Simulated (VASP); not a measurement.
# NaMg2Cl5 in VASP: further runs

Runs on NaMg2Cl5. Level: PBE. Tasks: single point, relaxation of cell and atoms, molecular dynamics.

All numbers are computed with VASP 6.6.1; they aren't measurements. Logs are shortened: lines on timing, memory, paths and dates and some standing lists are left out, and cuts for length are marked.

## 1. The cell of the first run

The cell holds a disordered packing, 24 atoms: a = 9.698 Å, b = 8.011 Å, c = 8.221 Å, α = 95.34°, β = 85.54°, γ = 93.72°.

## 2. Single point, PBE

Contents of INCAR:

```
PREC = Accurate
ENCUT = 520
EDIFF = 1E-6
ISMEAR = 0
SIGMA = 0.1
LREAL = Auto
LASPH = True
NELM = 60
ALGO = Normal
ISIF = 2
LWAVE = False
LCHARG = False
GGA = PE
ISYM = 0
NBANDS = 87
```

Contents of KPOINTS:

```
Automatic mesh
0
Gamma
  1 1 1
  0.25 0.25 0.25
```

Contents of POSCAR:

```
NaMg2Cl5
1.0
    9.6885504677     -0.2724769385      0.3178623880
   -0.2825766683      7.9978397470     -0.3685694710
    0.3597879248     -0.3758459149      8.2041577447
Na Cl Mg
3 15 6
Direct
    0.4739168818      0.4032476040      0.8497019661
    0.9315654833      0.3918809904      0.6302693235
    0.1225238684      0.0691497956      0.9062795642
   -0.0287876478      0.0258347244      0.6183759979
    0.1193957077      0.6176797614      0.4701665677
    0.7246299463      0.9014044039      0.3562755786
    0.3870806497      0.9176082547      0.3915940176
    0.7093531852      0.8429943246      0.9489014855
    0.3864478105      0.5858011303      0.1239479069
    0.3678517143      0.3522706247      0.5363353216
    0.0413817578      0.8170999513      0.1329295768
    0.8031684682      0.3088987547      0.3416042702
    0.3358609580      0.8496809768      0.8175608539
    0.5058361514      0.1741444749      0.1176275980
    0.6097978086      0.6290802980      0.6107090762
    0.1385508104      0.2297380106      0.2263421270
    0.0839150079      0.4199492928      0.8943313493
    0.6311378040      0.1695945189      0.6933338352
    0.7281117306      0.9001453262      0.6636131489
    0.5636123181      0.1740799322      0.4052667187
    0.4724201341      0.8728517179      0.0684750676
    0.3638998892      0.6651479550      0.5464518183
    0.9463924776      0.0500611674      0.3193452779
    0.1295080855      0.5356531479      0.1697925920
```

Potentials or basis: VASP PAW PBE potentials, release 64 (Na_pv, Cl, Mg).

On the command line:

```sh
$ cat potpaw_PBE.64/Na_pv/POTCAR potpaw_PBE.64/Cl/POTCAR potpaw_PBE.64/Mg/POTCAR > POTCAR
$ mpirun -np 1 vasp_std > vasp.out
```

OUTCAR:

```text
PREC = Accurate
   ENCUT = 520
   EDIFF = 1E-6
   ISMEAR = 0
   LREAL = Auto
   LASPH = True
   NELM = 60
   ISIF = 2
   GGA = PE
   ISYM = 0

 ion  position               nearest neighbor table
   1  0.474  0.403  0.850-  18 2.66   9 2.68
   2  0.932  0.392  0.630-  17 2.70
   3  0.123  0.069  0.906-
   4  0.971  0.026  0.618-  23 2.52  19 2.52
   5  0.119  0.618  0.470-  24 2.49  22 2.50
   6  0.725  0.901  0.356-  23 2.40  19 2.53  20 2.75
   7  0.387  0.918  0.392-  22 2.48  20 2.59  21 2.72
   8  0.709  0.843  0.949-  19 2.42  21 2.45
   9  0.386  0.586  0.124-  21 2.47  24 2.50   1 2.68
  10  0.368  0.352  0.536-  22 2.50  20 2.56
  11  0.041  0.817  0.133-  23 2.48  24 2.51
  12  0.803  0.309  0.342-  20 2.54  23 2.55
  13  0.336  0.850  0.818-  21 2.52  22 2.56
  14  0.506  0.174  0.118-  21 2.41  20 2.47
  15  0.610  0.629  0.611-  19 2.41  22 2.52
  16  0.139  0.230  0.226-  23 2.40  24 2.54
  17  0.084  0.420  0.894-  24 2.43   2 2.70
  18  0.631  0.170  0.693-  19 2.39  20 2.51   1 2.66
  19  0.728  0.900  0.664-  18 2.39  15 2.41   8 2.42   4 2.52   6 2.53  23 3.65
  20  0.564  0.174  0.405-  14 2.47  18 2.51  12 2.54  10 2.56   7 2.59   6 2.75  21 3.62
  21  0.472  0.873  0.068-  14 2.41   8 2.45   9 2.47  13 2.52   7 2.72  20 3.62
  22  0.364  0.665  0.546-   7 2.48   5 2.50  10 2.50  15 2.52  13 2.56
  23  0.946  0.050  0.319-  16 2.40   6 2.40  11 2.48   4 2.52  12 2.55  19 3.65
  24  0.130  0.536  0.170-  17 2.43   5 2.49   9 2.50  11 2.51  16 2.54

IMPORTANT INFORMATION: All symmetrisations will be switched off!
NOSYMM: (Re-)initialisation of all symmetry stuff for point group C_1.

----------------------------------------------------------------------------------------

                                     Primitive cell

  volume of cell :     632.9009

  direct lattice vectors                    reciprocal lattice vectors
     9.688550468 -0.272476938  0.317862388     0.103455397  0.003453458 -0.004378760
    -0.282576668  7.997839747 -0.368569471     0.003343298  0.125409892  0.005598615
     0.359787925 -0.375845915  8.204157745    -0.003858085  0.005500203  0.122310584

  length of vectors
     9.697591987  8.011312854  8.220639379     0.103605593  0.125579310  0.122494963

  position of ions in fractional coordinates (direct lattice)
     0.473916882  0.403247604  0.849701966
     0.931565483  0.391880990  0.630269324
     0.122523868  0.069149796  0.906279564
     0.971212352  0.025834724  0.618375998
     0.119395708  0.617679761  0.470166568
     0.724629946  0.901404404  0.356275579
[... 16 lines left out ...]
     0.946392478  0.050061167  0.319345278
     0.129508085  0.535653148  0.169792592

  ion indices of the primitive-cell ions
   primitive index   ion index
                 1           1
                 2           2
                 3           3
                 4           4
                 5           5
                 6           6
[... 16 lines left out ...]
                23          23
                24          24

----------------------------------------------------------------------------------------

 KPOINTS: Automatic mesh

Automatic generation of k-mesh.
 Grid dimensions read from file:
 generate k-points for:    1    1    1

 Generating k-lattice:

  Cartesian coordinates                     Fractional coordinates (reciprocal lattice)
     0.103455397  0.003453458 -0.004378760     1.000000000  0.000000000 -0.000000000
     0.003343298  0.125409892  0.005598615    -0.000000000  1.000000000  0.000000000
    -0.003858085  0.005500203  0.122310584     0.000000000 -0.000000000  1.000000000

  Length of vectors
     0.103605593  0.125579310  0.122494963

  Shift w.r.t. Gamma in fractional coordinates (k-lattice)
     0.250000000  0.250000000  0.250000000

 Subroutine IBZKPT returns following result:
 ===========================================

 Found      1 irreducible k-points:

 Following reciprocal coordinates:
            Coordinates               Weight
  0.250000  0.250000  0.250000      2.000000
   k-points           NKPTS =      1   k-points in BZ     NKDIM =      1   number of bands    NBANDS=     87
   number of dos      NEDOS =    301   number of ions     NIONS =     24
   total plane-waves  NPLWV = 276480
   dimension x,y,z NGX =    72 NGY =   60 NGZ =   64
   dimension x,y,z NGXF=   144 NGYF=  120 NGZF=  128
   ions per type =               3  15   6
   NGX,Y,Z   is equivalent  to a cutoff of  12.34, 12.45, 12.94 a.u.
   NGXF,Y,Z  is equivalent  to a cutoff of  24.69, 24.90, 25.89 a.u.
 SYSTEM =  unknown system
   PREC   = accura    normal or accurate (medium, high low for compatibility)
   ISTART =      0    job   : 0-new  1-cont  2-samecut
   ICHARG =      2    charge: 1-file 2-atom 10-const
   ISPIN  =      1    spin polarized calculation?
   LNONCOLLINEAR =      F non collinear calculations
   LSORBIT =      F    spin-orbit coupling
   LASPH  =      T    aspherical Exc in radial PAW
   ENCUT  =  520.0 eV  38.22 Ry    6.18 a.u.  18.03 14.90 15.28*2*pi/ulx,y,z
   NELM   =     60;   NELMIN=  2; NELMDL= -5     # of ELM steps
   EDIFF  = 0.1E-05   stopping-criterion for ELM
   LREAL  =      T    real-space projection
   EDIFFG = 0.1E-04   stopping-criterion for IOM
   NSW    =      0    number of steps for IOM
   IBRION =     -1    ionic relax: 0-MD 1-quasi-New 2-CG
   NFREE  =      0    steps in history (QN), initial steepest desc. (CG)
   ISIF   =      2    stress and relaxation
   ISYM   =      0    0-nonsym 1-usesym 2-fastsym
   POTIM  = 0.5000    time-step for ionic-motion
   TEBEG  =    0.0;   TEEND  =   0.0 temperature during run
   PSTRESS=    0.0 pullay stress
   NELECT =     138.0000    total number of electrons
   NUPDOWN=      -1.0000    fix difference up-down
   EMIN   =  10.00;   EMAX   =-10.00  energy-range for DOS
   EFERMI =   0.00;   METHOD = LEGACY
   ISMEAR =     0;   SIGMA  =   0.10  broadening in eV -4-tet -1-fermi 0-gaus
   EFERMI_NEDOS =   21; number of points for ismear=-14 and -15
   IALGO  =     38    algorithm
   IMIX   =      4    mixing-type and parameters
     AMIX     =   0.40;   BMIX     =  1.00
     AMIX_MAG =   1.60;   BMIX_MAG =  1.00
  volume/ion in A,a.u.               =      26.37       177.96
  Fermi-wavevector in a.u.,A,eV,Ry     =   0.985347  1.862036 13.210020  0.970909
  Thomas-Fermi vector in A             =   2.116648
   LORBIT       =      0    0 simple, 1 ext, 2 COOP (PROOUT), +10 PAW based schemes
   GGA     = PE    functional components
   LHFCALC =     F    Hartree Fock is set to
   AEXX    =    0.0000 exact exchange contribution
   IVDW    =     0    specifies the selected vdW correction
   LEPSILON=     F    determine dielectric tensor
   LRPA    =     F    only Hartree local field effects (RPA)
 non-spin polarized calculation
 Gauss-broadening in eV      SIGMA  =   0.10
  energy-cutoff  :      520.00
  volume of cell :      632.90
 maximum number of plane-waves:     17014
 NGX is ok and might be reduce to    72
   NGX = 37   NGY = 29   NGZ = 31

 number of electron     137.9999999 magnetization

 Free energy of the ion-electron system (eV)
  ---------------------------------------------------
  ext. energy  EPLUGINS =         0.00000000
  ---------------------------------------------------
  free energy    TOTEN  =       -82.27917225 eV

  energy without entropy =      -82.27917225  energy(sigma->0) =      -82.27917225

 E-fermi :  -0.1820     XC(G=0):  -7.6036

 val. band max:       -0.6789467921   @ k =   0.2500   0.2500   0.2500
 cond. band min:       4.4217681659   @ k =   0.2500   0.2500   0.2500
 fundamental gap:      5.1007149580
 Fermi energy:        -0.1819976745

 k-point     1 :       0.2500    0.2500    0.2500
  band No.  band energies     occupation
      1     -22.5113      2.00000
      2     -22.4781      2.00000
      3     -22.4743      2.00000
      4     -22.4732      2.00000
      5     -22.4598      2.00000
      6     -22.4491      2.00000
[... 73 lines left out ...]
     80       6.5345      0.00000
     81       6.6267      0.00000
 [bands above 81 left out]

------------------------ aborting loop because EDIFF is reached ----------------------------------------

  FORCE on cell =-STRESS in cart. coord.  units (eV):
  Direction    XX          YY          ZZ          XY          YZ          ZX
  --------------------------------------------------------------------------------------
  -------------------------------------------------------------------------------------
  Total       -0.3274788     -0.7275952     -0.5070077     -0.1006155     -0.0371198      0.0258610
  in kB       -0.8290067     -1.8418943     -1.2834810     -0.2547063     -0.0939680      0.0654665
  external PRESSURE =      -1.3181273 kB  Pullay stress =       0.0000000 kB

 VOLUME and BASIS-vectors are now :
 -----------------------------------------------------------------------------
  energy-cutoff  :      520.00
  volume of cell :      632.90
      direct lattice vectors                 reciprocal lattice vectors
     9.688550468 -0.272476938  0.317862388     0.103455397  0.003453458 -0.004378760
    -0.282576668  7.997839747 -0.368569471     0.003343298  0.125409892  0.005598615
     0.359787925 -0.375845915  8.204157745    -0.003858085  0.005500203  0.122310584

 POSITION                                       TOTAL-FORCE (eV/Angst)
 -----------------------------------------------------------------------------------
      4.78333      2.77662      6.97310        -0.008442     -0.015427     -0.003372
      9.14155      2.64349      5.32250        -0.001596      0.007625      0.006511
      1.49361      0.17904      7.44872        -0.000612     -0.005799     -0.010939
      9.62482     -0.29043      5.37244        -0.021229     -0.021212     -0.010856
      1.15139      4.73086      3.66761         0.004614     -0.009776      0.001027
      6.89408      6.87794      2.82104        -0.000101      0.020456      0.018666
[... 16 lines left out ...]
      9.26992      0.02249      2.90233        -0.010538     -0.007758      0.029330
      1.16447      4.18496      1.23675        -0.006060     -0.000841     -0.003200
 -----------------------------------------------------------------------------------
    total drift:                                0.000007      0.003166      0.001592

  FREE ENERGIE OF THE ION-ELECTRON SYSTEM (eV)
  ---------------------------------------------------
  free  energy   TOTEN  =       -82.2791722493 eV

  energy  without entropy=      -82.2791722493  energy(sigma->0) =      -82.27917225
```

It took 65 s on 1 thread of Intel Xeon 6975P-C (Granite Rapids), shared host; peak memory 0.56 GiB.

Results:

```
Free energy   : -82.2792 eV
Pressure      : -0.1 GPa
Largest force : 0.035 eV/Å
```

Forces on the atoms (eV/Å):
```
Na  -0.008 -0.015 -0.003
Na  -0.002  0.008  0.007
Na  -0.001 -0.006 -0.011
Cl  -0.021 -0.021 -0.011
Cl   0.005 -0.010  0.001
Cl   0.000  0.020  0.019
Cl   0.026  0.016  0.012
Cl  -0.015  0.000 -0.014
Cl  -0.004  0.008  0.005
Cl   0.029  0.018  0.005
Cl  -0.008 -0.002  0.004
Cl  -0.008 -0.008 -0.018
Cl   0.009 -0.010  0.002
Cl   0.004 -0.029 -0.009
Cl  -0.020 -0.001 -0.007
Cl  -0.025  0.015  0.008
Cl   0.013  0.006  0.024
Cl   0.014 -0.009 -0.031
Mg  -0.002  0.024 -0.007
Mg   0.012  0.009  0.017
Mg   0.011  0.014 -0.008
Mg   0.009 -0.018 -0.011
Mg  -0.011 -0.008  0.029
Mg  -0.006 -0.001 -0.003
```

Stress tensor (GPa, compression positive):
```
-0.08 -0.03  0.01
-0.03 -0.18 -0.01
 0.01 -0.01 -0.13
```

Levels at points of the mesh, in eV from the Fermi level:
| k point | band 66 | band 67 | band 68 | band 69 | band 70 | band 71 | band 72 | band 73 |
| --- | --- | --- | --- | --- | --- | --- | --- | --- |
| (0.25, 0.25, 0.25) | -0.75 | -0.70 | -0.66 | -0.50 | 4.60 | 5.33 | 5.58 | 5.68 |

Caveat: the k points lie up to 0.79 Å⁻¹ apart.

(Part 1 of 2 ends here.)
